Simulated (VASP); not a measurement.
Level of theory: PBE GGA, VASP's PBE PAW potentials (set 64) (plane waves; VASP 6.6.1).

VASP ran on this input.

**KPOINTS**
```
Automatic mesh
0
Gamma
 14 14 14
```

### INCAR
```
PREC=Accurate
LCHARG=.FALSE.
SIGMA=0.1
LREAL=.FALSE.
EDIFF=1E-6
GGA=PE
ALGO=Normal   # blocked Davidson
LMAXMIX=4   # l cut-off of mixed one-centre charges
NELM=100   # most electronic steps
LWAVE=.FALSE.
ISMEAR=1   # Methfessel-Paxton
SYSTEM=VN
LASPH=.TRUE.   # aspherical one-centre terms
ISIF=2
ENCUT=520   # plane-wave cut-off (eV)
```

POSCAR:
```
VN
4.140
  0.0000000000   0.5000000000   0.5000000000
  0.5000000000   0.0000000000   0.5000000000
  0.5000000000   0.5000000000   0.0000000000
V N
1 1
Cartesian
  0.0000000000   0.0000000000   0.0000000000
  0.5000000000   0.5000000000   0.5000000000
```

POTCAR, in this order: V_sv N (PBE.64 set). Program: vasp_std.

What VASP printed:

OSZICAR:
```
       N       E                     dE             d eps       ncg     rms          rms(c)
DAV:   1     0.146457401121E+03    0.14646E+03   -0.10026E+04  2704   0.157E+03
DAV:   2    -0.168613549133E+02   -0.16332E+03   -0.15830E+03  2904   0.425E+02
DAV:   3    -0.245499961613E+02   -0.76886E+01   -0.75824E+01  2982   0.937E+01
DAV:   4    -0.246626279029E+02   -0.11263E+00   -0.11249E+00  3039   0.112E+01
DAV:   5    -0.246638191431E+02   -0.11912E-02   -0.11912E-02  3089   0.110E+00    0.292E+01
DAV:   6    -0.205091831175E+02    0.41546E+01   -0.33074E+01  3402   0.730E+01    0.101E+01
DAV:   7    -0.194533282691E+02    0.10559E+01   -0.88846E+00  3145   0.375E+01    0.945E+00
DAV:   8    -0.193140383311E+02    0.13929E+00   -0.83715E-01  2929   0.137E+01    0.128E+00
DAV:   9    -0.192967489172E+02    0.17289E-01   -0.50244E-02  2905   0.330E+00    0.362E-01
DAV:  10    -0.192955910402E+02    0.11579E-02   -0.49994E-03  3236   0.930E-01    0.325E-01
DAV:  11    -0.192952892549E+02    0.30179E-03   -0.23047E-03  2734   0.654E-01    0.152E-01
DAV:  12    -0.192952448565E+02    0.44398E-04   -0.32942E-04  2729   0.262E-01    0.216E-02
DAV:  13    -0.192952445916E+02    0.26486E-06   -0.55758E-06  2769   0.371E-02
   1 F= -.19295245E+02 E0= -.19295275E+02  d E =0.912869E-04
```

### OUTCAR
```
------------------------ aborting loop because EDIFF is reached ----------------------------------------
  FORCE on cell =-STRESS in cart. coord.  units (eV):
  Direction    XX          YY          ZZ          XY          YZ          ZX
  --------------------------------------------------------------------------------------
  Total       -0.4756484     -0.4756484     -0.4756484     -0.0000000      0.0000000      0.0000000
  in kB      -42.9591425    -42.9591425    -42.9591425     -0.0000000      0.0000000      0.0000000
  external PRESSURE =     -42.9591425 kB  Pullay stress =       0.0000000 kB
  volume of cell :       17.74
      direct lattice vectors                 reciprocal lattice vectors
     0.000000000  2.070000000  2.070000000    -0.241545894  0.241545894  0.241545894
     2.070000000  0.000000000  2.070000000     0.241545894 -0.241545894  0.241545894
     2.070000000  2.070000000  0.000000000     0.241545894  0.241545894 -0.241545894
  FREE ENERGIE OF THE ION-ELECTRON SYSTEM (eV)
  ---------------------------------------------------
  free  energy   TOTEN  =       -19.2952445916 eV

  energy  without entropy=      -19.2953358785  energy(sigma->0) =      -19.29527502
```
(Selected blocks of OUTCAR.)

The compound is VN in the rock salt structure, which distorts at low temperature. The cell was not relaxed at this level. The run is not spin-polarised, so no magnetic state was tried. VASP warned that the highest band is occupied, so more bands are needed.
